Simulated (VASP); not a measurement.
These are LDA (Ceperley-Alder, Perdew-Zunger), VASP's LDA PAW potentials (set 64) (plane waves; VASP) values and carry that method's errors.

Input for VASP

INCAR:
```
# general
SYSTEM    =  CdSe
PREC      =  Accurate
ENCUT     =  400
LREAL     =  .False.   # projection in real space or not
LASPH     =  .True.   # aspherical one-centre terms

# electronic loop
EDIFF     =  1E-8
NELM      =  100
ALGO      =  Normal
LMAXMIX   =  4

# smearing
ISMEAR    =  0
SIGMA     =  0.01   # width (eV)

# ions
IBRION    =  8
NSW       =  1   # most ionic steps

# output
LWAVE     =  .False.
LCHARG    =  .False.

# other
LEPSILON  =  .True.
```

File POSCAR:
```
CdSe
1
    2.1255110323    -3.6814928718     0.0000000000
    2.1255110323     3.6814928718     0.0000000000
    0.0000000000     0.0000000000     6.9347776342
Cd Se
2 2
Direct
  0.6666670000   0.3333330000   0.4999997424
  0.3333330000   0.6666670000   0.9999997424
  0.6666670000   0.3333330000   0.8760002576
  0.3333330000   0.6666670000   0.3760002576
```

### KPOINTS
```
Regular mesh
0
gamma
  11 11 6
```

POTCAR, in this order: Cd Se (LDA.64 set). Program: vasp_std.

The run wrote:

OUTCAR:
```
 ion  position               nearest neighbor table
   1  0.667  0.333  0.500-   4 2.60   4 2.60   4 2.60   3 2.61
   2  0.333  0.667  1.000-   3 2.60   3 2.60   3 2.60   4 2.61
   3  0.667  0.333  0.876-   2 2.60   2 2.60   2 2.60   1 2.61
   4  0.333  0.667  0.376-   1 2.60   1 2.60   1 2.60   2 2.61
  LATTYP: Found a hexagonal cell.
 ALAT       =     4.2510218670
 C/A-ratio  =     1.6313201511
 Subroutine PRICEL returns:
 Original cell was already a primitive cell.
 Subroutine GETGRP returns: Found 12 space group operations
The static configuration has the point symmetry C_3v.
 The point group associated with its full space group is C_6v.
The dynamic configuration has the point symmetry C_3v.
 Subroutine INISYM returns: Found 12 space group operations
 Subroutine IBZKPT returns following result:
 Found     64 irreducible k-points:

 Following reciprocal coordinates:
            Coordinates               Weight
  0.000000  0.000000  0.000000      1.000000
  0.090909  0.000000  0.000000      6.000000
  0.181818  0.000000  0.000000      6.000000
  0.272727  0.000000  0.000000      6.000000
  0.363636 -0.000000  0.000000      6.000000
  0.454545 -0.000000  0.000000      6.000000
  0.090909  0.090909  0.000000      6.000000
  0.181818  0.090909  0.000000     12.000000
  0.272727  0.090909  0.000000     12.000000
  0.363636  0.090909  0.000000     12.000000
  0.454545  0.090909  0.000000      6.000000
  0.181818  0.181818  0.000000      6.000000
  0.272727  0.181818  0.000000     12.000000
  0.363636  0.181818  0.000000     12.000000
  0.272727  0.272727  0.000000      6.000000
  0.363636  0.272727  0.000000      6.000000
  0.000000  0.000000  0.166667      2.000000
  0.090909  0.000000  0.166667     12.000000
  0.181818  0.000000  0.166667     12.000000
  0.272727  0.000000  0.166667     12.000000
  0.363636 -0.000000  0.166667     12.000000
  0.454545 -0.000000  0.166667     12.000000
  0.090909  0.090909  0.166667     12.000000
  0.181818  0.090909  0.166667     24.000000
  0.272727  0.090909  0.166667     24.000000
  0.363636  0.090909  0.166667     24.000000
  0.454545  0.090909  0.166667     12.000000
  0.181818  0.181818  0.166667     12.000000
  0.272727  0.181818  0.166667     24.000000
  0.363636  0.181818  0.166667     24.000000
  0.272727  0.272727  0.166667     12.000000
  0.363636  0.272727  0.166667     12.000000
  0.000000  0.000000  0.333333      2.000000
  0.090909  0.000000  0.333333     12.000000
  0.181818  0.000000  0.333333     12.000000
  0.272727  0.000000  0.333333     12.000000
  0.363636 -0.000000  0.333333     12.000000
  0.454545 -0.000000  0.333333     12.000000
  0.090909  0.090909  0.333333     12.000000
  0.181818  0.090909  0.333333     24.000000
 Subroutine IBZKPT_HF returns following result:
   k-points           NKPTS =     64   k-points in BZ     NKDIM =     64   number of bands    NBANDS=     22
   number of dos      NEDOS =    301   number of ions     NIONS =      4
   total plane-waves  NPLWV =  37632
   dimension x,y,z NGX =    28 NGY =   28 NGZ =   48
   dimension x,y,z NGXF=    56 NGYF=   56 NGZF=   96
   ions per type =               2   2
   PREC   = accura    normal or accurate (medium, high low for compatibility)
   ISTART =      0    job   : 0-new  1-cont  2-samecut
   ICHARG =      2    charge: 1-file 2-atom 10-const
   ISPIN  =      1    spin polarized calculation?
   LNONCOLLINEAR =      F non collinear calculations
   LSORBIT =      F    spin-orbit coupling
   INIWAV =      1    electr: 0-lowe 1-rand  2-diag
   ENCUT  =  400.0 eV  29.40 Ry    5.42 a.u.   6.93  6.93 11.31*2*pi/ulx,y,z
...
```

**OUTCAR**
```


 HEAD OF MICROSCOPIC STATIC DIELECTRIC TENSOR (INDEPENDENT PARTICLE, excluding Hartree and local field effects)
 ------------------------------------------------------
          10.687081     0.000000     0.000000
           0.000000    10.687080    -0.000000
           0.000000     0.000000    10.262669
 ------------------------------------------------------

 MACROSCOPIC STATIC DIELECTRIC TENSOR (including local field effects in DFT)
 ------------------------------------------------------
          10.173273     0.000000     0.000000
          -0.000000    10.173271    -0.000000
           0.000000     0.000000     9.777116
 ------------------------------------------------------

 PIEZOELECTRIC TENSOR (including local field effects)  for field in x, y, z        (e  Angst)
          XX          YY          ZZ          XY          YZ          ZX
  --------------------------------------------------------------------------------
  x     0.00000    -0.00000     0.00000     0.00000     0.00000     2.49275
  y     0.00000     0.00000     0.00000    -0.00000     2.49275     0.00000
  z     2.37266     2.37266    -4.97724     0.00000     0.00000     0.00000

 PIEZOELECTRIC TENSOR (including local field effects)  for field in x, y, z        (C/m^2)
          XX          YY          ZZ          XY          YZ          ZX
  --------------------------------------------------------------------------------
  x     0.00000    -0.00000     0.00000     0.00000     0.00000     0.36799
  y     0.00000     0.00000     0.00000    -0.00000     0.36799     0.00000
  z     0.35026     0.35026    -0.73477     0.00000     0.00000     0.00000

 BORN EFFECTIVE CHARGES (including local field effects) (in |e|, cummulative output)
 ---------------------------------------------------------------------------------
 ion    1
    1     2.13983    -0.00000     0.00000
    2     0.00000     2.13983     0.00000
    3     0.00000     0.00000     2.26031
 ion    2
    1     2.13983     0.00000    -0.00000
    2     0.00000     2.13983     0.00000
    3     0.00000     0.00000     2.26031
 ion    3
    1    -2.13983     0.00000     0.00000
    2     0.00000    -2.13983     0.00000
    3     0.00000    -0.00000    -2.26031
 ion    4
    1    -2.13983     0.00000     0.00000
    2     0.00000    -2.13983     0.00000
    3    -0.00000     0.00000    -2.26031

   1 f  =    5.810550 THz    36.508764 2PiTHz  193.819092 cm-1    24.030494 meV

   2 f  =    5.517048 THz    34.664633 2PiTHz  184.028904 cm-1    22.816666 meV

   3 f  =    5.517047 THz    34.664631 2PiTHz  184.028893 cm-1    22.816664 meV

   4 f  =    5.423707 THz    34.078158 2PiTHz  180.915402 cm-1    22.430641 meV

   5 f  =    5.423707 THz    34.078156 2PiTHz  180.915391 cm-1    22.430640 meV

   6 f  =    5.256719 THz    33.028938 2PiTHz  175.345262 cm-1    21.740032 meV

   7 f  =    3.729571 THz    23.433585 2PiTHz  124.405093 cm-1    15.424259 meV

   8 f  =    0.948442 THz     5.959236 2PiTHz   31.636616 cm-1     3.922439 meV

   9 f  =    0.948442 THz     5.959236 2PiTHz   31.636614 cm-1     3.922438 meV

  10 f/i=    0.003917 THz     0.024614 2PiTHz    0.130670 cm-1     0.016201 meV

  11 f/i=    0.003917 THz     0.024614 2PiTHz    0.130670 cm-1     0.016201 meV

  12 f/i=    0.010926 THz     0.068647 2PiTHz    0.364438 cm-1     0.045185 meV

 MACROSCOPIC STATIC DIELECTRIC TENSOR IONIC CONTRIBUTION
 ------------------------------------------------------
           2.735814    -0.000000    -0.000000
          -0.000000     2.735814     0.000000
          -0.000000     0.000000     3.251132
 ------------------------------------------------------

 ELASTIC MODULI CONTR FROM IONIC RELAXATION (kBar)
 Direction    XX          YY          ZZ          XY          YZ          ZX
 --------------------------------------------------------------------------------
 XX        -337.8462    131.2937    197.3187     -0.0000      0.0000     -0.0000
 YY         131.2937   -337.8462    197.3187      0.0000     -0.0000      0.0000
 ZZ         197.3187    197.3187   -376.9953     -0.0000      0.0000     -0.0000
 XY          -0.0000      0.0000     -0.0000   -234.5699     -0.0000     -0.0000
 YZ          -0.0000      0.0000      0.0000     -0.0000    -93.7182      0.0000
 ZX          -0.0000      0.0000     -0.0000      0.0000      0.0000   -101.8883
 --------------------------------------------------------------------------------

 PIEZOELECTRIC TENSOR IONIC CONTR  for field in x, y, z        (C/m^2)
          XX          YY          ZZ          XY          YZ          ZX
  --------------------------------------------------------------------------------
  x    -0.00000     0.00000    -0.00000     0.00000     0.00000    -0.49680
  y    -0.00000    -0.00000     0.00000    -0.00000    -0.47646     0.00000
  z    -0.54524    -0.54524     1.04174     0.00000    -0.00000     0.00000
```
(Selected blocks of OUTCAR.)

OUTCAR:
```
 val. band max:        1.1174317218   @ k =   0.0000   0.0000   0.0000

 cond. band min:       1.6144884154   @ k =   0.0000   0.0000   0.0000


 Fermi energy:         1.1916691898

 k-point     1 :       0.0000    0.0000    0.0000
  band No.  band energies     occupation
      1     -11.7473      2.00000
      2     -11.3287      2.00000
      3      -6.9563      2.00000
      4      -6.9502      2.00000
      5      -6.9501      2.00000
      6      -6.8752      2.00000
      7      -6.8752      2.00000
      8      -6.5794      2.00000
      9      -6.5794      2.00000
     10      -6.5081      2.00000
     11      -6.5081      2.00000
     12      -6.2166      2.00000
     13      -3.5727      2.00000
     14       0.2854      2.00000
     15       0.2854      2.00000
     16       1.0614      2.00000
     17       1.1174      2.00000
     18       1.1174      2.00000
     19       1.6145      0.00000
     20       3.1544      0.00000
     21       6.8299      0.00000
     22       6.8299      0.00000

 k-point     2 :       0.0909    0.0000    0.0000
  band No.  band energies     occupation
      1     -11.7187      2.00000
      2     -11.3155      2.00000
      3      -6.9487      2.00000
      4      -6.9395      2.00000
      5      -6.9296      2.00000
      6      -6.8632      2.00000
      7      -6.8606      2.00000
      8      -6.5848      2.00000
      9      -6.5798      2.00000
     10      -6.5188      2.00000
     11      -6.5059      2.00000
     12      -6.1987      2.00000
     13      -3.5164      2.00000
     14      -0.1449      2.00000
     15       0.1680      2.00000
     16       0.3644      2.00000
     17       0.9969      2.00000
     18       1.0507      2.00000
     19       2.3358      0.00000
     20       3.5747      0.00000
     21       6.5238      0.00000
     22       6.9670      0.00000

 k-point     3 :       0.1818    0.0000    0.0000
  band No.  band energies     occupation
      1     -11.6400      2.00000
...
```

The dielectric response may not be converged in the k-mesh; for small gaps it tends to come out too large. In wurtzite, symmetry makes the x–ZX and y–YZ piezoelectric entries equal, and likewise the YZ–YZ and ZX–ZX elastic ones. The differences between them in the ionic contributions (-0.497 against -0.476 C/m², and -101.9 against -93.7 kBar) are numerical error, not anisotropy.

The compound is CdSe in the wurtzite structure. It was relaxed first.
